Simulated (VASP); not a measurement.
OSZICAR of a VASP run on TiN (rock salt):

OSZICAR:
```
       N       E                     dE             d eps       ncg     rms          rms(c)
DAV:   1     0.154136986817E+03    0.15414E+03   -0.97757E+03  2496   0.188E+03
DAV:   2    -0.115396720362E+02   -0.16568E+03   -0.15862E+03  2612   0.450E+02
DAV:   3    -0.249721954643E+02   -0.13433E+02   -0.13030E+02  3064   0.125E+02
DAV:   4    -0.256511089916E+02   -0.67891E+00   -0.67672E+00  3520   0.269E+01
DAV:   5    -0.256674476261E+02   -0.16339E-01   -0.16337E-01  3160   0.369E+00    0.202E+01
DAV:   6    -0.209993974743E+02    0.46681E+01   -0.28583E+01  3020   0.732E+01    0.677E+00
DAV:   7    -0.207892306356E+02    0.21017E+00   -0.27958E+00  2872   0.225E+01    0.556E+00
DAV:   8    -0.208478389638E+02   -0.58608E-01   -0.98079E-01  2668   0.145E+01    0.449E+00
DAV:   9    -0.207660650166E+02    0.81774E-01   -0.21026E-01  2632   0.751E+00    0.116E+00
DAV:  10    -0.207641462685E+02    0.19187E-02   -0.83149E-02  2720   0.440E+00    0.766E-01
DAV:  11    -0.207612789531E+02    0.28673E-02   -0.12245E-02  2636   0.173E+00    0.109E-01
DAV:  12    -0.207612223665E+02    0.56587E-04   -0.77912E-04  3824   0.420E-01    0.330E-02
DAV:  13    -0.207612270652E+02   -0.46987E-05   -0.66888E-05  3024   0.117E-01    0.580E-03
DAV:  14    -0.207612272190E+02   -0.15375E-06   -0.23363E-06  2900   0.176E-02    0.162E-03
DAV:  15    -0.207612273222E+02   -0.10321E-06   -0.20907E-07  2508   0.609E-03    0.195E-03
DAV:  16    -0.207612272165E+02    0.10573E-06   -0.45129E-08  1360   0.288E-03    0.562E-04
DAV:  17    -0.207612272029E+02    0.13535E-07   -0.52593E-09  1312   0.100E-03
   1 F= -.19635706E+02 E0= -.19635583E+02  d E =-.196357E+02
```

Task: Which electronic solver shows in the log?

Result: It is blocked Davidson (ALGO = Normal, or the opening steps of other solvers). The INCAR had ALGO = Normal.

Task: Can the final energy be trusted as converged?

Result: The calculation finished and met its thresholds. It stopped with EDIFF = 1E-7, NELM = 100, NSW = 40 and EDIFFG = -0.01 after 1 ionic step (PBEsol GGA, plane waves, VASP's PBE PAW potentials (set 64)).

The compound is TiN in the rock salt structure. It was relaxed first under an external pressure of 10 GPa. The electron count is odd and the run is not spin-polarised, which forces a metal.
